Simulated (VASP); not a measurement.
The system is ZrNbO4.

```
Zr Nb O
1.0
     5.14415   -0.03572   -0.05478
    -0.03589    5.12111   -0.02239
    -1.14709   -0.01512    5.11773
Zr Nb O
2 2 8
Cartesian
  1.1345 4.1680 1.0313
  0.5661 0.8274 3.5727
  3.3272 1.5121 1.4570
  2.7319 3.5108 4.1431
  -0.2199 0.4993 1.8212
  4.4786 2.7526 0.6252
  4.1486 1.9844 3.3006
  -0.8171 4.7200 4.3717
  1.5065 2.4692 2.7034
  2.4259 0.0938 2.5624
  1.1170 2.6334 5.0296
  2.8126 5.0385 -0.0259
```

The cell was built by a generator and needn't be a form met in nature.

| Quantity | Value |
| --- | --- |
| Program | VASP 6.6.1 |
| Task | relaxation of cell and atoms |
| Functional | PBE |
| Potentials or basis | VASP PAW PBE potentials, release 64 (Zr_sv, Nb_sv, O) |
| Cutoff | 520 eV |
| k mesh | 5 × 5 × 5 |
| Occupations | gaussian, width 0.15 eV |
| Spin | no spin polarisation |

At the start: pressure 14.6 GPa; volume 11.21 Å³/atom.

How do energy, volume and symmetry change on relaxing?

Over 23 steps the energy falls by 242.0 meV/atom and the volume is 11.50 Å³/atom (+2.6 %); space group Pc (No. 7, to 0.05 Å).

Step by step:
```csv
step,energy change (eV),largest force (eV/Å),pressure (GPa),volume (Å³)
1,0.0000,4.4526,14.56,134.49
2,-0.2040,4.9815,-21.70,155.22
3,-1.9334,2.0814,-9.38,143.99
4,-2.4722,2.2966,5.33,135.91
5,-2.5760,1.4819,0.44,138.09
6,-2.7900,0.7503,1.23,137.49
7,-2.7927,0.9036,1.40,137.41
8,-2.8549,0.3500,-1.63,138.91
9,-2.8555,0.3392,-1.36,138.77
10,-2.8770,0.3776,0.89,137.57
11,-2.8770,0.3485,0.78,137.63
12,-2.8909,0.1577,0.13,137.97
13,-2.8916,0.2247,-0.03,138.06
14,-2.8980,0.1168,-0.23,138.15
15,-2.8998,0.1722,-0.36,138.21
16,-2.9019,0.0795,0.57,137.73
17,-2.9020,0.0626,0.38,137.83
18,-2.9030,0.0778,-0.07,138.09
19,-2.9031,0.0609,-0.01,138.06
20,-2.9035,0.0405,-0.11,138.12
21,-2.9035,0.0360,-0.11,138.11
22,-2.9035,0.0347,-0.09,138.11
23,-2.9037,0.0234,0.08,138.01
```

Final structure:
```cif
data_structure
_symmetry_space_group_name_H-M 'P 1'
_symmetry_Int_Tables_number 1
_cell_length_a 5.1279
_cell_length_b 5.1504
_cell_length_c 5.3379
_cell_angle_alpha 90.038
_cell_angle_beta 101.771
_cell_angle_gamma 89.984
_cell_volume 138.01
loop_
_atom_site_label
_atom_site_type_symbol
_atom_site_fract_x
_atom_site_fract_y
_atom_site_fract_z
_atom_site_occupancy
Zr1 Zr 0.27465 0.79739 0.21578 1
Zr2 Zr 0.27502 0.19544 0.71591 1
Nb1 Nb 0.71387 0.29602 0.29920 1
Nb2 Nb 0.71380 0.69775 0.79866 1
O1 O 0.04914 0.07681 0.35299 1
O2 O 0.91823 0.57034 0.14779 1
O3 O 0.91675 0.42099 0.64865 1
O4 O 0.04897 0.91610 0.85288 1
O5 O 0.43736 0.49922 0.49044 1
O6 O 0.55996 0.99375 0.52705 1
O7 O 0.43896 0.49449 0.99013 1
O8 O 0.56003 0.99980 0.02755 1
```

Cost: the PBE cell relaxation behind this (12 atoms in its input) took 27 min on 4 MPI ranks of Intel Xeon Platinum 8488C (Sapphire Rapids). Command: `mpirun -np 4 vasp_std > vasp.out`. The host was shared with other jobs.
